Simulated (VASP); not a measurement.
Calculation: r2SCAN meta-GGA, VASP's PBE PAW potentials (set 64) (plane waves; VASP).

Input for VASP

POSCAR:
```
TiSe2
1
    1.7780133818    -3.0796095852    -0.0000000000
    1.7780133818     3.0796095852     0.0000000000
    0.0000000000    -0.0000000000     6.2519892790
Ti Se
1 2
Direct
  0.0000000000   1.0000000000   1.0000000000
  0.3333330000   0.6666670000   0.2432195125
  0.6666670000   0.3333330000   0.7567804875
```

**KPOINTS**
```
Automatic mesh
0
Gamma
9 9 5
0 0 0
```

**INCAR**
```
! general
SYSTEM =TiSe2
PREC   =Accurate
ENCUT  =400
LREAL  =.FALSE.
LASPH  =.TRUE.

! electronic loop
EDIFF  =1E-6
NELM   =100
ALGO   =Normal
LMAXMIX=4
LMIXTAU=.TRUE.

! smearing
ISMEAR =1
SIGMA  =0.1

! functional
METAGGA=R2SCAN

! ions
IBRION =2
NSW    =60
ISIF   =3
EDIFFG =-0.02

! output
LWAVE  =.FALSE.
LCHARG =.FALSE.
```

POTCAR, in this order: Ti_sv Se (PBE.64 set). Program: vasp_std.

Output

File OSZICAR:
```
       N       E                     dE             d eps       ncg     rms          rms(c)
DAV:   1     0.152102766398E+03    0.15210E+03   -0.10404E+04  1600   0.125E+03
DAV:   2    -0.358822671778E+02   -0.18799E+03   -0.18601E+03  1800   0.342E+02
DAV:   3    -0.533607084281E+02   -0.17478E+02   -0.16903E+02  2480   0.981E+01
DAV:   4    -0.538081133048E+02   -0.44740E+00   -0.44716E+00  1976   0.159E+01
DAV:   5    -0.538295635866E+02   -0.21450E-01   -0.21448E-01  2568   0.281E+00    0.133E+01
DAV:   6    -0.486118241786E+02    0.52177E+01   -0.42541E+01  2072   0.596E+01    0.902E+00
DAV:   7    -0.462360332087E+02    0.23758E+01   -0.21662E+01  2232   0.300E+01    0.485E+00
DAV:   8    -0.447114508430E+02    0.15246E+01   -0.39305E+00  2008   0.147E+01    0.186E+00
DAV:   9    -0.453366569889E+02   -0.62521E+00   -0.85345E-01  1600   0.724E+00    0.129E+00
DAV:  10    -0.454440994613E+02   -0.10744E+00   -0.27677E-01  1696   0.425E+00    0.281E-01
DAV:  11    -0.454735851464E+02   -0.29486E-01   -0.47297E-02  1600   0.229E+00    0.156E-01
DAV:  12    -0.454802306977E+02   -0.66456E-02   -0.13551E-02  1648   0.118E+00    0.680E-02
DAV:  13    -0.454835439606E+02   -0.33133E-02   -0.23234E-03  1728   0.531E-01    0.226E-02
DAV:  14    -0.454834863053E+02    0.57655E-04   -0.32944E-04  2032   0.226E-01    0.218E-02
DAV:  15    -0.454836353832E+02   -0.14908E-03   -0.19172E-04  1752   0.163E-01    0.807E-03
DAV:  16    -0.454836521316E+02   -0.16748E-04   -0.62808E-05  1760   0.965E-02    0.264E-03
DAV:  17    -0.454836645431E+02   -0.12411E-04   -0.97232E-06  1824   0.368E-02    0.302E-03
DAV:  18    -0.454836617229E+02    0.28202E-05   -0.35302E-06  1768   0.209E-02    0.711E-04
DAV:  19    -0.454836626761E+02   -0.95323E-06   -0.20273E-07   936   0.456E-03
   1 F= -.45483663E+02 E0= -.45483723E+02  d E =-.454837E+02
       N       E                     dE             d eps       ncg     rms          rms(c)
DAV:   1    -0.454846858984E+02   -0.10242E-02   -0.28362E-02  1616   0.223E+00    0.253E-01
DAV:   2    -0.454845155433E+02    0.17036E-03   -0.18701E-02  2000   0.117E+00    0.178E-01
DAV:   3    -0.454837781471E+02    0.73740E-03   -0.62309E-03  2072   0.524E-01    0.665E-02
DAV:   4    -0.454837422133E+02    0.35934E-04   -0.53326E-04  2264   0.190E-01    0.240E-02
DAV:   5    -0.454837472968E+02   -0.50836E-05   -0.42205E-05  1784   0.565E-02    0.175E-02
DAV:   6    -0.454837396956E+02    0.76013E-05   -0.47507E-05  1832   0.630E-02    0.670E-03
DAV:   7    -0.454837461534E+02   -0.64579E-05   -0.22213E-05  2064   0.413E-02    0.286E-03
DAV:   8    -0.454837490241E+02   -0.28707E-05   -0.84276E-07   968   0.975E-03    0.171E-03
DAV:   9    -0.454837478614E+02    0.11627E-05   -0.26243E-07   856   0.586E-03    0.878E-04
DAV:  10    -0.454837491281E+02   -0.12666E-05   -0.30462E-07   856   0.559E-03    0.236E-04
DAV:  11    -0.454837489222E+02    0.20584E-06   -0.29091E-08   816   0.172E-03
   2 F= -.45483749E+02 E0= -.45483813E+02  d E =-.862461E-04
       N       E                     dE             d eps       ncg     rms          rms(c)
DAV:   1    -0.454837942986E+02   -0.45171E-04   -0.11898E-03  1632   0.456E-01    0.518E-02
DAV:   2    -0.454837859197E+02    0.83789E-05   -0.77445E-04  2000   0.239E-01    0.359E-02
DAV:   3    -0.454837568577E+02    0.29062E-04   -0.25981E-04  2104   0.107E-01    0.135E-02
DAV:   4    -0.454837544018E+02    0.24559E-05   -0.21690E-05  2248   0.382E-02    0.492E-03
DAV:   5    -0.454837543615E+02    0.40266E-07   -0.17487E-06  1504   0.117E-02
   3 F= -.45483754E+02 E0= -.45483818E+02  d E =-.916854E-04
```

### OUTCAR
```
------------------------ aborting loop because EDIFF is reached ----------------------------------------
  FORCE on cell =-STRESS in cart. coord.  units (eV):
  Direction    XX          YY          ZZ          XY          YZ          ZX
  --------------------------------------------------------------------------------------
  Total       -0.0480143     -0.0480143      0.0081000      0.0000000      0.0000000      0.0000000
  in kB       -1.1220254     -1.1220255      0.1892860      0.0000000      0.0000000      0.0000000
  external PRESSURE =      -0.6849216 kB  Pullay stress =       0.0000000 kB
  volume of cell :       68.56
      direct lattice vectors                 reciprocal lattice vectors
     1.777956603 -3.079511242  0.000000000     0.281221712 -0.162363427 -0.000000000
     1.777956603  3.079511242  0.000000000     0.281221712  0.162363427 -0.000000000
     0.000000000  0.000000000  6.261025018     0.000000000  0.000000000  0.159718257
 POSITION                                       TOTAL-FORCE (eV/Angst)
 -----------------------------------------------------------------------------------
      0.00000     -0.00000      0.00000        -0.000000     -0.000000      0.000000
      1.77796      1.02651      1.52356         0.000000     -0.000000     -0.011864
      1.77796     -1.02651      4.73747         0.000000      0.000000      0.011864
 -----------------------------------------------------------------------------------
    total drift:                               -0.000000     -0.000000      0.000000
  FREE ENERGIE OF THE ION-ELECTRON SYSTEM (eV)
  ---------------------------------------------------
  free  energy   TOTEN  =       -45.4837543615 eV

  energy  without entropy=      -45.4839440148  energy(sigma->0) =      -45.48381758

 reached required accuracy - stopping structural energy minimisation
```
(Selected blocks of OUTCAR.)

**CONTCAR**
```
TiSe2
   1.00000000000000
     1.7779566034599332   -3.0795112422233961    0.0000000000000000
     1.7779566034599332    3.0795112422233961    0.0000000000000000
     0.0000000000000000    0.0000000000000000    6.2610250178600158
  Ti              Se
     1     2
Direct
     0.0000000000000000    0.0000000000000000    0.0000000000000000
     0.3333330000000032    0.6666669999999968    0.2433397313468367
     0.6666669999999968    0.3333330000000032    0.7566602686531634
```

**OUTCAR**
```
 val. band max:        4.2247282008   @ k =   0.4444   0.0000   0.4000

 cond. band min:       4.2670202653   @ k =   0.0000   0.4444   0.2000


 Fermi energy:         4.2337414103

 k-point     1 :       0.0000    0.0000    0.0000
  band No.  band energies     occupation
      1     -56.0485      2.00000
      2     -31.2266      2.00000
      3     -31.2173      2.00000
      4     -31.2173      2.00000
      5     -10.2873      2.00000
      6      -8.9833      2.00000
      7      -1.1590      2.00000
      8       1.5520      2.00000
      9       1.5520      2.00000
     10       3.8743      2.00000
     11       4.4295     -0.01832
     12       4.4295     -0.01831
     13       4.6371     -0.00000
     14       4.6372     -0.00000
     15       4.9623     -0.00000
     16       7.5702      0.00000

 k-point     2 :       0.1111    0.0000    0.0000
  band No.  band energies     occupation
      1     -56.0475      2.00000
      2     -31.2274      2.00000
      3     -31.2243      2.00000
      4     -31.2196      2.00000
      5     -10.1540      2.00000
      6      -8.9362      2.00000
      7      -0.9847      2.00000
      8       1.2368      2.00000
      9       1.5856      2.00000
     10       3.2267      2.00000
     11       3.7695      2.00000
     12       3.9188      2.00008
     13       4.7571     -0.00000
     14       5.2142     -0.00000
     15       5.2720     -0.00000
     16       7.1785      0.00000

 k-point     3 :       0.2222    0.0000    0.0000
  band No.  band energies     occupation
      1     -56.0453      2.00000
      2     -31.2527      2.00000
      3     -31.2253      2.00000
      4     -31.2187      2.00000
      5      -9.7863      2.00000
      6      -8.8158      2.00000
      7      -0.4947      2.00000
      8       0.6362      2.00000
      9       1.5555      2.00000
     10       1.6435      2.00000
     11       3.1435      2.00000
     12       3.4904      2.00000
     13       4.6034     -0.00000
...
```

The compound is TiSe2 in the 1T layered structure. This run relaxes it. Symmetry was kept, so distortions that lower it aren't found. The start is the result of an earlier pass.
